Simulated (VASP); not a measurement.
# WSeS in VASP: single point with PBE0

Aim: the single point of WSeS with PBE0.

Everything below comes from runs of VASP 6.6.1. Logs are shortened: lines on timing, memory, paths and dates and some standing lists are left out, and cuts for length are marked.

## Step 1: The cell of the first run

The cell holds a sheet with vacuum, 3 atoms: a = 3.189 Å, b = 3.189 Å, c = 19.248 Å, α = 90.00°, β = 90.00°, γ = 120.00°.

## Step 2: Single point, PBE0

Contents of POSCAR:

```
WSeS
1.0
    3.1894746714      0.0000000000      0.0000000000
   -1.5947373357      2.7621660902      0.0000000000
    0.0000000000      0.0000000000     19.2483398911
S W Se
1 1 1
Direct
    0.6666666667      0.3333333333      0.4156202584
    0.3333333333      0.6666666667      0.4955093825
    0.6666666667      0.3333333333      0.5843797416
```

Contents of INCAR.step1:

```
SYSTEM = WSeS
ALGO = Normal
DIPOL = 0.5 0.5 0.499
EDIFF = 1E-5
ENCUT = 400
GGA = PE
GGA_COMPAT = .FALSE.
IDIPOL = 3
ISIF = 2
ISMEAR = 0
LASPH = .TRUE.
LCHARG = .FALSE.
LDIPOL = .TRUE.
LREAL = .FALSE.
LWAVE = .TRUE.
NBANDS = 20
NELM = 120
NELMDL = -8
PREC = Accurate
SIGMA = 0.03
```

Contents of INCAR.step2:

```
SYSTEM = WSeS
AEXX = 0.25
ALGO = Normal
DIPOL = 0.5 0.5 0.499
EDIFF = 1E-6
ENCUT = 400
GGA = PE
GGA_COMPAT = .FALSE.
IDIPOL = 3
ISIF = 2
ISMEAR = 0
ISTART = 1
LASPH = .TRUE.
LCHARG = .FALSE.
LDIPOL = .TRUE.
LHFCALC = .TRUE.
LREAL = .FALSE.
LWAVE = .FALSE.
NBANDS = 20
NELM = 120
PREC = Accurate
PRECFOCK = Normal
SIGMA = 0.03
```

Contents of KPOINTS:

```
k-points
0
G
  6 6 1
  0 0 0
```

Potentials or basis: VASP PAW PBE potentials, release 64 (S, W_sv, Se).

Run with:

```
cat potpaw_PBE.64/S/POTCAR potpaw_PBE.64/W_sv/POTCAR potpaw_PBE.64/Se/POTCAR > POTCAR
cp INCAR.step1 INCAR
mpirun -np 1 vasp_std > vasp.out
cp INCAR.step2 INCAR
mpirun -np 1 vasp_std > vasp.out
```

OUTCAR:

```text
SYSTEM = WSeS
   AEXX = 0.25
   EDIFF = 1E-6
   ENCUT = 400
   GGA = PE
   ISIF = 2
   ISMEAR = 0
   ISTART = 1
   LASPH = .TRUE.
   LHFCALC = .TRUE.
   LREAL = .FALSE.
   NELM = 120
   PREC = Accurate
   PRECFOCK = Normal

 ion  position               nearest neighbor table
   1  0.667  0.333  0.416-   2 2.40   2 2.40   2 2.40
   2  0.333  0.667  0.496-   1 2.40   1 2.40   1 2.40   3 2.51   3 2.51   3 2.51
   3  0.667  0.333  0.584-   2 2.51   2 2.51   2 2.51

  LATTYP: Found a hexagonal cell.
 ALAT       =     3.1894746714
 C/A-ratio  =     6.0349561838

  Lattice vectors:

 A1 = (   3.1894746714,   0.0000000000,   0.0000000000)
 A2 = (  -1.5947373357,   2.7621660902,   0.0000000000)
 A3 = (   0.0000000000,   0.0000000000,  19.2483398911)

Analysis of symmetry for initial positions (statically):
=====================================================================
 Subroutine PRICEL returns:
 Original cell was already a primitive cell.

 Routine SETGRP: Setting up the symmetry group for a
 hexagonal supercell.

 Subroutine GETGRP returns: Found  6 space group operations
 (whereof  6 operations were pure point group operations)
 out of a pool of 24 trial point group operations.

The static configuration has the point symmetry C_3v.

Analysis of symmetry for dynamics (positions and initial velocities):
=====================================================================
 Subroutine PRICEL returns:
 Original cell was already a primitive cell.

 Routine SETGRP: Setting up the symmetry group for a
 hexagonal supercell.

 Subroutine GETGRP returns: Found  6 space group operations
 (whereof  6 operations were pure point group operations)
 out of a pool of 24 trial point group operations.

The dynamic configuration has the point symmetry C_3v.

 Subroutine INISYM returns: Found  6 space group operations
 (whereof  6 operations are pure point group operations),
 and found     1 'primitive' translations

----------------------------------------------------------------------------------------

                                     Primitive cell

  volume of cell :     169.5752

  direct lattice vectors                    reciprocal lattice vectors
     3.189474671  0.000000000  0.000000000     0.313531256  0.181017355  0.000000000
    -1.594737336  2.762166090  0.000000000     0.000000000  0.362034710  0.000000000
     0.000000000  0.000000000 19.248339891     0.000000000  0.000000000  0.051952532

  length of vectors
     3.189474671  3.189474671 19.248339891     0.362034710  0.362034710  0.051952532

  position of ions in fractional coordinates (direct lattice)
     0.666666667  0.333333333  0.415620258
     0.333333333  0.666666667  0.495509383
     0.666666667  0.333333333  0.584379742

  ion indices of the primitive-cell ions
   primitive index   ion index
                 1           1
                 2           2
                 3           3

----------------------------------------------------------------------------------------

 KPOINTS: k-points

Automatic generation of k-mesh.
 Grid dimensions read from file:
 generate k-points for:    6    6    1

 Generating k-lattice:

  Cartesian coordinates                     Fractional coordinates (reciprocal lattice)
     0.052255209  0.030169559  0.000000000     0.166666667 -0.000000000  0.000000000
     0.000000000  0.060339118  0.000000000     0.000000000  0.166666667  0.000000000
     0.000000000  0.000000000  0.051952532     0.000000000  0.000000000  1.000000000

  Length of vectors
     0.060339118  0.060339118  0.051952532

  Shift w.r.t. Gamma in fractional coordinates (k-lattice)
     0.000000000  0.000000000  0.000000000

 Subroutine IBZKPT returns following result:
 ===========================================

 Found      7 irreducible k-points:

 Following reciprocal coordinates:
            Coordinates               Weight
  0.000000  0.000000  0.000000      1.000000
  0.166667  0.000000  0.000000      6.000000
  0.333333  0.000000  0.000000      6.000000
  0.500000  0.000000  0.000000      3.000000
  0.166667  0.166667  0.000000      6.000000
  0.333333  0.166667  0.000000     12.000000
  0.333333  0.333333  0.000000      2.000000
   k-points           NKPTS =      7   k-points in BZ     NKDIM =     36   number of bands    NBANDS=     20
   number of dos      NEDOS =    301   number of ions     NIONS =      3
   total plane-waves  NPLWV =  72576
   dimension x,y,z NGX =    24 NGY =   24 NGZ =  126
   dimension x,y,z NGXF=    48 NGYF=   48 NGZF=  252
   ions per type =               1   1   1
   NGX,Y,Z   is equivalent  to a cutoff of  12.51, 12.51, 10.88 a.u.
   NGXF,Y,Z  is equivalent  to a cutoff of  25.02, 25.02, 21.76 a.u.
 SYSTEM =  WSeS
   PREC   = accura    normal or accurate (medium, high low for compatibility)
   ISTART =      1    job   : 0-new  1-cont  2-samecut
   ICHARG =      0    charge: 1-file 2-atom 10-const
   ISPIN  =      1    spin polarized calculation?
   LNONCOLLINEAR =      F non collinear calculations
   LSORBIT =      F    spin-orbit coupling
   LASPH  =      T    aspherical Exc in radial PAW
   ENCUT  =  400.0 eV  29.40 Ry    5.42 a.u.   5.20  5.20 31.39*2*pi/ulx,y,z
   NELM   =    120;   NELMIN=  2; NELMDL=  0     # of ELM steps
   EDIFF  = 0.1E-05   stopping-criterion for ELM
   LREAL  =      F    real-space projection
   EDIFFG = 0.1E-04   stopping-criterion for IOM
   NSW    =      0    number of steps for IOM
   IBRION =     -1    ionic relax: 0-MD 1-quasi-New 2-CG
   NFREE  =      0    steps in history (QN), initial steepest desc. (CG)
   ISIF   =      2    stress and relaxation
   ISYM   =      3    0-nonsym 1-usesym 2-fastsym
   POTIM  = 0.5000    time-step for ionic-motion
   TEBEG  =    0.0;   TEEND  =   0.0 temperature during run
   PSTRESS=    0.0 pullay stress
   NELECT =      26.0000    total number of electrons
   NUPDOWN=      -1.0000    fix difference up-down
   EMIN   =  10.00;   EMAX   =-10.00  energy-range for DOS
   EFERMI =   0.00;   METHOD = LEGACY
   ISMEAR =     0;   SIGMA  =   0.03  broadening in eV -4-tet -1-fermi 0-gaus
   EFERMI_NEDOS =   21; number of points for ismear=-14 and -15
   IALGO  =     38    algorithm
   IMIX   =      1    mixing-type and parameters
     AMIX     =   0.40;   BMIX     =  1.00
     AMIX_MAG =   1.60;   BMIX_MAG =  1.00
  volume/ion in A,a.u.               =      56.53       381.45
  Fermi-wavevector in a.u.,A,eV,Ry     =   0.876217  1.655811 10.445967  0.767757
  Thomas-Fermi vector in A             =   1.995997
   LORBIT       =      0    0 simple, 1 ext, 2 COOP (PROOUT), +10 PAW based schemes
   GGA     = PE    functional components
   LHFCALC =     T    Hartree Fock is set to
   PRECFOCK=normal    Normal, Fast or Accurate (Low or Medium for compatibility)
   ENCUT4O =  -1.0   cutoff for four orbital integrals eV
   NKREDX  =     1    reduce k-point grid by
   NKREDY  =     1    reduce k-point grid by
   NKREDZ  =     1    reduce k-point grid by
   AEXX    =    0.2500 exact exchange contribution
   HFSCREEN=    0.0000 screening length (either q_TF or 0.3 A-1)
   HFSCREENC=   0.0000 screening length for correlation (either q_TF or 0.3 A-1)
   ENCUTFOCK=  -1.0 apply spherical cutoff to Coloumb kernel
   IVDW    =     0    specifies the selected vdW correction
   LEPSILON=     F    determine dielectric tensor
   LRPA    =     F    only Hartree local field effects (RPA)
 non-spin polarized calculation
 Gauss-broadening in eV      SIGMA  =   0.03
  energy-cutoff  :      400.00
  volume of cell :      169.58
 maximum number of plane-waves:      3104
 NGX is ok and might be reduce to    24
  NGX = 16; NGY = 16; NGZ = 96

 number of electron      26.0000000 magnetization

 dipolmoment           0.000000      0.000000     -0.034367 electrons x Angstroem

 Free energy of the ion-electron system (eV)
  ---------------------------------------------------
  ext. energy  EPLUGINS =         0.00000000
  ---------------------------------------------------
  free energy    TOTEN  =       -29.16207983 eV

  energy without entropy =      -29.16207983  energy(sigma->0) =      -29.16207983

 E-fermi :  -1.9296     XC(G=0):  -3.2024

 val. band max:       -2.1849194466   @ k =   0.3333   0.3333   0.0000
 cond. band min:       0.8906506807   @ k =   0.1667   0.1667   0.0000
 fundamental gap:      3.0755701274
 Fermi energy:        -1.9295716948

 k-point     1 :       0.0000    0.0000    0.0000
  band No.  band energies     occupation
      1     -80.2017      2.00000
      2     -43.0284      2.00000
      3     -42.7969      2.00000
      4     -42.7969      2.00000
      5     -18.8439      2.00000
      6     -17.1676      2.00000
[... 12 lines left out ...]
     19       4.2481      0.00000
     20       4.4777      0.00000

 k-point     2 :       0.1667    0.0000    0.0000
  band No.  band energies     occupation
      1     -80.1963      2.00000
      2     -43.0097      2.00000
      3     -42.9005      2.00000
      4     -42.8211      2.00000
      5     -18.3448      2.00000
      6     -16.9493      2.00000
[... 12 lines left out ...]
     19       4.8133      0.00000
     20       5.2189      0.00000

 k-point     3 :       0.3333    0.0000    0.0000
  band No.  band energies     occupation
      1     -80.1856      2.00000
      2     -43.1030      2.00000
      3     -42.9710      2.00000
      4     -42.8691      2.00000
      5     -17.1436      2.00000
      6     -16.4460      2.00000
[... 12 lines left out ...]
     19       6.1309      0.00000
     20       6.2997      0.00000

 k-point     4 :       0.5000    0.0000    0.0000
  band No.  band energies     occupation
      1     -80.1802      2.00000
      2     -43.2022      2.00000
      3     -42.9514      2.00000
      4     -42.8930      2.00000
      5     -16.3518      2.00000
      6     -16.1453      2.00000
[... 12 lines left out ...]
     19       6.8080      0.00000
     20       6.9833      0.00000

 k-point     5 :       0.1667    0.1667    0.0000
  band No.  band energies     occupation
      1     -80.1883      2.00000
      2     -43.0338      2.00000
      3     -42.9809      2.00000
      4     -42.8765      2.00000
      5     -17.4831      2.00000
      6     -16.5792      2.00000
[... 12 lines left out ...]
     19       5.8718      0.00000
     20       6.2574      0.00000

 k-point     6 :       0.3333    0.1667    0.0000
  band No.  band energies     occupation
      1     -80.1803      2.00000
      2     -43.1507      2.00000
      3     -42.9518      2.00000
      4     -42.9454      2.00000
      5     -16.3878      2.00000
      6     -16.1304      2.00000
[... 12 lines left out ...]
     19       6.9794      0.00000
     20       7.6098      0.00000

 k-point     7 :       0.3333    0.3333    0.0000
  band No.  band energies     occupation
      1     -80.1776      2.00000
      2     -43.0901      2.00000
      3     -43.0683      2.00000
      4     -42.9422      2.00000
      5     -15.9866      2.00000
      6     -15.9211      2.00000
[... 12 lines left out ...]
     19       6.3236      0.00000
     20       8.5171      0.00000

------------------------ aborting loop because EDIFF is reached ----------------------------------------

 vacuum level on the upper side and lower side of the slab       (xc-potential included)        -0.347         0.336

  FORCE on cell =-STRESS in cart. coord.  units (eV):
  Direction    XX          YY          ZZ          XY          YZ          ZX
  --------------------------------------------------------------------------------------
  -------------------------------------------------------------------------------------
  Total        0.7813875      0.7813876     -0.3668112     -0.0000000     -0.0000000      0.0000000
  in kB        7.3826936      7.3826936     -3.4656998     -0.0000000     -0.0000000      0.0000000
  external PRESSURE =       3.7665625 kB  Pullay stress =       0.0000000 kB

 VOLUME and BASIS-vectors are now :
 -----------------------------------------------------------------------------
  energy-cutoff  :      400.00
  volume of cell :      169.58
      direct lattice vectors                 reciprocal lattice vectors
     3.189474671  0.000000000  0.000000000     0.313531256  0.181017355  0.000000000
    -1.594737336  2.762166090  0.000000000     0.000000000  0.362034710  0.000000000
     0.000000000  0.000000000 19.248339891     0.000000000  0.000000000  0.051952532

 POSITION                                       TOTAL-FORCE (eV/Angst)
 -----------------------------------------------------------------------------------
      1.59474      0.92072      8.00000        -0.000000      0.000000      0.063178
     -0.00000      1.84144      9.53773         0.000000      0.000000      0.057118
      1.59474      0.92072     11.24834        -0.000000     -0.000000     -0.120297
 -----------------------------------------------------------------------------------
    total drift:                               -0.000009      0.000004      0.000025

  FREE ENERGIE OF THE ION-ELECTRON SYSTEM (eV)
  ---------------------------------------------------
  free  energy   TOTEN  =       -29.1620798309 eV

  energy  without entropy=      -29.1620798309  energy(sigma->0) =      -29.16207983

 vacuum level on the upper side and lower side of the slab         3.572         4.279
```

It took 18 min on 1 thread of AMD EPYC 7R43 (Zen 3), shared host; peak memory 0.23 GiB.

Results:

| Item | Value |
| --- | --- |
| Free energy | -29.1621 eV |
| Largest force | 0.120 eV/Å |
| Band gap on the k mesh | 3.08 eV (least direct gap 3.12 eV) |

Forces in eV/Å, atoms in the order of the input:
```
S    0.000  0.000  0.063
W    0.000  0.000  0.057
Se   0.000  0.000 -0.120
```

Caveat: the PAW data sets were made with another functional, which shifts forces and pressure a little; spin-orbit coupling is left out, which moves the levels of the heavy elements.
